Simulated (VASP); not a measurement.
Output of a VASP run:

**OSZICAR**
```
...
       N       E                     dE             d eps       ncg     rms          rms(c)
DAV:   1    -0.691240769378E+02    0.13176E-02   -0.24892E+00  2592   0.476E+00    0.150E-01
DAV:   2    -0.691280755613E+02   -0.39986E-02   -0.33833E-02  2816   0.803E-01    0.394E-01
DAV:   3    -0.691270370671E+02    0.10385E-02   -0.35285E-03  2912   0.328E-01    0.122E-01
DAV:   4    -0.691269024798E+02    0.13459E-03   -0.49451E-04  3008   0.113E-01    0.115E-01
DAV:   5    -0.691268090667E+02    0.93413E-04   -0.25762E-04  2824   0.880E-02    0.920E-02
DAV:   6    -0.691267999374E+02    0.91293E-05   -0.84924E-04  2768   0.105E-01    0.115E-01
DAV:   7    -0.691267288542E+02    0.71083E-04   -0.36471E-04  2848   0.822E-02    0.446E-02
DAV:   8    -0.691267127458E+02    0.16108E-04   -0.46279E-05  2032   0.373E-02    0.194E-02
DAV:   9    -0.691267101456E+02    0.26002E-05   -0.10104E-05  1360   0.173E-02
  18 F= -.69126710E+02 E0= -.69126848E+02  d E =-.132499E-02
       N       E                     dE             d eps       ncg     rms          rms(c)
DAV:   1    -0.691262149797E+02    0.49777E-03   -0.86685E-01  2592   0.281E+00    0.849E-02
DAV:   2    -0.691274422255E+02   -0.12272E-02   -0.11228E-02  2800   0.450E-01    0.180E-01
DAV:   3    -0.691272533764E+02    0.18885E-03   -0.80236E-04  2944   0.149E-01    0.689E-02
DAV:   4    -0.691272112591E+02    0.42117E-04   -0.15010E-04  2896   0.620E-02    0.751E-02
DAV:   5    -0.691271854639E+02    0.25795E-04   -0.13031E-04  2776   0.659E-02    0.665E-02
DAV:   6    -0.691271556157E+02    0.29848E-04   -0.23780E-04  2808   0.593E-02    0.328E-02
DAV:   7    -0.691271506319E+02    0.49837E-05   -0.41775E-05  1616   0.301E-02
  19 F= -.69127151E+02 E0= -.69127254E+02  d E =-.176547E-02
       N       E                     dE             d eps       ncg     rms          rms(c)
DAV:   1    -0.691235691876E+02    0.35864E-02   -0.34666E+00  2592   0.562E+00    0.170E-01
DAV:   2    -0.691285537269E+02   -0.49845E-02   -0.45069E-02  2800   0.903E-01    0.376E-01
DAV:   3    -0.691277143429E+02    0.83938E-03   -0.34387E-03  2928   0.309E-01    0.137E-01
DAV:   4    -0.691275311436E+02    0.18320E-03   -0.56550E-04  2952   0.119E-01    0.142E-01
DAV:   5    -0.691274339105E+02    0.97233E-04   -0.52317E-04  2856   0.129E-01    0.133E-01
DAV:   6    -0.691273395854E+02    0.94325E-04   -0.10840E-03  2784   0.127E-01    0.959E-02
DAV:   7    -0.691272888969E+02    0.50689E-04   -0.30116E-04  2880   0.795E-02    0.472E-02
DAV:   8    -0.691272742099E+02    0.14687E-04   -0.47138E-05  1776   0.331E-02    0.249E-02
DAV:   9    -0.691272690071E+02    0.52028E-05   -0.12434E-05  1344   0.189E-02
  20 F= -.69127269E+02 E0= -.69127290E+02  d E =-.188385E-02
       N       E                     dE             d eps       ncg     rms          rms(c)
DAV:   1    -0.691266665644E+02    0.60765E-03   -0.66370E-01  2592   0.246E+00    0.733E-02
DAV:   2    -0.691276475844E+02   -0.98102E-03   -0.86062E-03  2808   0.401E-01    0.184E-01
DAV:   3    -0.691274293321E+02    0.21825E-03   -0.76245E-04  2928   0.148E-01    0.628E-02
DAV:   4    -0.691273894060E+02    0.39926E-04   -0.91778E-05  2888   0.469E-02    0.576E-02
DAV:   5    -0.691273680146E+02    0.21391E-04   -0.86418E-05  2696   0.523E-02    0.544E-02
DAV:   6    -0.691273476783E+02    0.20336E-04   -0.18729E-04  2776   0.511E-02    0.335E-02
DAV:   7    -0.691273403385E+02    0.73398E-05   -0.30803E-05  1648   0.300E-02
  21 F= -.69127340E+02 E0= -.69127393E+02  d E =-.195518E-02
```

**OUTCAR**
```
------------------------ aborting loop because EDIFF is reached ----------------------------------------
  FORCE on cell =-STRESS in cart. coord.  units (eV):
  Direction    XX          YY          ZZ          XY          YZ          ZX
  --------------------------------------------------------------------------------------
  Total       -4.5856056     -9.1316886      0.0547036      0.0000000      0.0000000      0.0398726
  in kB      -15.3137484    -30.4955101      0.1826839      0.0000000      0.0000000      0.1331557
  external PRESSURE =     -15.2088582 kB  Pullay stress =       0.0000000 kB
  volume of cell :      479.76
      direct lattice vectors                 reciprocal lattice vectors
     6.870566229  0.000000000  0.000000000     0.145548411  0.000000000  0.000000000
     0.000000000  2.804897409  0.000000000     0.000000000  0.356519278  0.000000000
     0.000000000  0.000000000 24.895236751     0.000000000  0.000000000  0.040168327
 POSITION                                       TOTAL-FORCE (eV/Angst)
 -----------------------------------------------------------------------------------
      4.87204      0.70122      8.22082        -0.003696     -0.000000     -0.014681
      0.23097      2.10367      8.80281        -0.021995     -0.000000     -0.006186
      2.42803      0.70122      9.45282         0.027035     -0.000000     -0.010165
      4.62488      2.10367     10.51993        -0.018546     -0.000000      0.019272
      0.06348      0.70122     11.23896         0.020094      0.000000     -0.006312
      2.30598      2.10367     11.99788        -0.013014     -0.000000     -0.023480
      4.56459      0.70122     12.89736         0.013014     -0.000000      0.023480
      6.80708      2.10367     13.65628        -0.020094     -0.000000      0.006312
      2.24568      0.70122     14.37531         0.018546     -0.000000     -0.019272
      4.44254      2.10367     15.44242        -0.027035     -0.000000      0.010165
      6.63959      0.70122     16.09243         0.021995     -0.000000      0.006186
      1.99853      2.10367     16.67442         0.003696      0.000000      0.014681
 -----------------------------------------------------------------------------------
    total drift:                               -0.000000     -0.000000      0.000000
  FREE ENERGIE OF THE ION-ELECTRON SYSTEM (eV)
  ---------------------------------------------------
  free  energy   TOTEN  =       -69.1273403385 eV

  energy  without entropy=      -69.1274974464  energy(sigma->0) =      -69.12739271

 reached required accuracy - stopping structural energy minimisation
```
(Selected blocks of OUTCAR.)

**POSCAR**
```
Pt(211) slab
1
    6.8705662287     0.0000000000     0.0000000000
    0.0000000000     2.8048974085    -0.0000000000
   -0.0000000000    -0.0000000000    24.8952367509
Pt
12
Direct
  0.6820007698   0.2500000000   0.3286043998
  0.0076787447   0.7500000000   0.3530505021
  0.3306607528   0.2500000000   0.3791570774
  0.6575996238   0.7500000000   0.4215226847
  0.9999191176   0.2500000000   0.4511335639
  0.3303009956   0.7500000000   0.4824109462
  0.6696990044   0.2500000000   0.5175890538
  0.0000808824   0.7500000000   0.5488664361
  0.3424003762   0.2500000000   0.5784773153
  0.6693392472   0.7500000000   0.6208429226
  0.9923212553   0.2500000000   0.6469494979
  0.3179992302   0.7500000000   0.6713956002
```

### Question
Write an INCAR and KPOINTS that could have produced this output.

### Answer
Several could match; the one computed here: the input of the run itself, PBE GGA, plane waves, VASP's PBE PAW potentials (set 64).

**INCAR**
```
ALGO = Normal
DIPOL = 0.5 0.5 0.5
EDIFF = 1E-5
EDIFFG = -0.03
ENCUT = 400
GGA = PE
IBRION = 2
IDIPOL = 3
ISIF = 2
ISMEAR = 1
LASPH = .TRUE.
LCHARG = .FALSE.
LDIPOL = .TRUE.
LMAXMIX = 6
LREAL = .FALSE.
LWAVE = .TRUE.
NELM = 100
NELMIN = 4
NSW = 120
PREC = Normal
SIGMA = 0.1
SYSTEM = Pt(211) slab
```

### KPOINTS
```
Automatic
0
Gamma
4 10 1
0 0 0
```

POTCAR, in this order: Pt (PBE.64 set). Program: vasp_std.

The cell is a thin slab with vacuum, built from Pt (fcc): (211) face.
